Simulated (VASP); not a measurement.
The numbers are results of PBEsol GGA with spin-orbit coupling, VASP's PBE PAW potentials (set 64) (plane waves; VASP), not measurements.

Input for VASP

INCAR:
```
NELM=100   ! most electronic steps
LASPH=.TRUE.
LCHARG=.FALSE.
LWAVE=.FALSE.
GGA_COMPAT=.FALSE.
SYSTEM=SiSe2
LMAXMIX=4
LSORBIT=.TRUE.
ISMEAR=0   ! Gaussian
PREC=Accurate
ENCUT=400   ! plane-wave cut-off (eV)
MAGMOM=0 0 0 0 0 0 0 0 0 0 0 0 0 0 0 0 0 0
GGA=PS   ! PBEsol
ALGO=Normal   ! blocked Davidson
SIGMA=0.05   ! width (eV)
EDIFF=1E-6   ! SCF stop (eV)
LREAL=.FALSE.   ! projection in real space or not
```

File KPOINTS:
```
Automatic mesh
0
Gamma
5 5 5
0 0 0
```

### KPOINTS_OPT
```
k-points along high-symmetry lines
5
Line-mode
Reciprocal
  0.000000   0.000000   0.000000 ! GAMMA
  0.500000  -0.500000   0.500000 ! X

  0.500000  -0.500000   0.500000 ! X
  0.374857  -0.374857   0.625143 ! F_0

 -0.374857   0.374857   0.374857 ! SIGMA_0
  0.000000   0.000000   0.000000 ! GAMMA

  0.000000   0.000000   0.000000 ! GAMMA
  0.346529   0.346529  -0.346529 ! LAMBDA_0

  0.653471  -0.346529   0.346529 ! G_0
  0.500000  -0.500000   0.500000 ! X

  0.000000   0.000000   0.000000 ! GAMMA
  0.000000   0.500000   0.000000 ! R

  0.000000   0.500000   0.000000 ! R
  0.250000   0.250000   0.250000 ! W

  0.250000   0.250000   0.250000 ! W
  0.500000   0.000000   0.000000 ! S

  0.500000   0.000000   0.000000 ! S
  0.000000   0.000000   0.000000 ! GAMMA

  0.000000   0.000000   0.000000 ! GAMMA
  0.000000   0.000000   0.500000 ! T

  0.000000   0.000000   0.500000 ! T
  0.250000   0.250000   0.250000 ! W
```

**POSCAR**
```
SiSe2
1
   -3.2450113961     4.5487566336     2.9325333510
    3.2450113961    -4.5487566336     2.9325333510
    3.2450113961     4.5487566336    -2.9325333510
Si Se
2 4
Direct
  0.7500000000   0.7500000000   0.0000000000
  0.2500000000   0.2500000000   0.0000000000
  0.3685238949   0.6991746575   0.0676985525
  0.6314761051   0.3008253425   0.9323014475
  0.1314761051   0.1991746575   0.3306507626
  0.8685238949   0.8008253425   0.6693492374
```

POTCAR, in this order: Si Se (PBE.64 set). Program: vasp_ncl.

The resulting files:

### OSZICAR
```
       N       E                     dE             d eps       ncg     rms          rms(c)
DAV:   1     0.152631874553E+03    0.15263E+03   -0.10838E+04  2160   0.107E+03
DAV:   2    -0.149790975852E+02   -0.16761E+03   -0.16129E+03  2720   0.197E+02
DAV:   3    -0.295479298173E+02   -0.14569E+02   -0.14409E+02  2608   0.642E+01
DAV:   4    -0.299206736709E+02   -0.37274E+00   -0.37049E+00  2736   0.111E+01
DAV:   5    -0.299322603853E+02   -0.11587E-01   -0.11575E-01  2616   0.180E+00    0.978E+00
DAV:   6    -0.295123225801E+02    0.41994E+00   -0.47654E-01  2592   0.326E+00    0.561E+00
DAV:   7    -0.293967255047E+02    0.11560E+00   -0.44209E-01  2464   0.318E+00    0.130E+00
DAV:   8    -0.293974674371E+02   -0.74193E-03   -0.29530E-02  2616   0.919E-01    0.731E-01
DAV:   9    -0.293963755205E+02    0.10919E-02   -0.59924E-03  2536   0.401E-01    0.186E-01
DAV:  10    -0.293964315367E+02   -0.56016E-04   -0.50385E-04  2600   0.133E-01    0.892E-02
DAV:  11    -0.293965121234E+02   -0.80587E-04   -0.14186E-04  2552   0.707E-02    0.298E-02
DAV:  12    -0.293965280825E+02   -0.15959E-04   -0.15455E-05  2696   0.223E-02    0.210E-02
DAV:  13    -0.293965294998E+02   -0.14173E-05   -0.27658E-06  2336   0.930E-03    0.111E-02
DAV:  14    -0.293965299897E+02   -0.48996E-06   -0.96821E-07  1704   0.561E-03
   1 F= -.29396530E+02 E0= -.29396530E+02  d E =-.272486E-11  mag=     0.0000     0.0000     0.0000
       N       E                     dE             ncg
       N       E                     dE             ncg
       N       E                     dE             ncg
```

**OUTCAR**
```
------------------------ aborting loop because EDIFF is reached ----------------------------------------
  FORCE on cell =-STRESS in cart. coord.  units (eV):
  Direction    XX          YY          ZZ          XY          YZ          ZX
  --------------------------------------------------------------------------------------
  Total       -0.0215030      0.0095042      0.0510941      0.0000000      0.0000000      0.0000000
  in kB       -0.1989745      0.0879454      0.4727910      0.0000000      0.0000000      0.0000000
  external PRESSURE =       0.1205873 kB  Pullay stress =       0.0000000 kB
  volume of cell :      173.15
      direct lattice vectors                 reciprocal lattice vectors
    -3.245011396  4.548756634  2.932533351     0.000000000  0.109920147  0.170501045
     3.245011396 -4.548756634  2.932533351     0.154082664  0.000000000  0.170501045
     3.245011396  4.548756634 -2.932533351     0.154082664  0.109920147  0.000000000
  FREE ENERGIE OF THE ION-ELECTRON SYSTEM (eV)
  ---------------------------------------------------
  free  energy   TOTEN  =       -29.3965299897 eV

  energy  without entropy=      -29.3965299897  energy(sigma->0) =      -29.39652999

 Ion:    1  E_soc:     -0.0005676

 Ion:    2  E_soc:     -0.0005676

 Ion:    3  E_soc:     -0.0385368

 Ion:    4  E_soc:     -0.0385368

 Ion:    5  E_soc:     -0.0385368

 Ion:    6  E_soc:     -0.0385368
```
(Selected blocks of OUTCAR.)

Without a dispersion term in the relaxation, distances and binding between the weakly bound layers, chains or molecules are unreliable, and so is what depends on them.

The structure comes from a computed database's SiSe2 entry (Ibam); how it stands against other phases isn't given here. It was relaxed first, which changed the volume by -8 %.
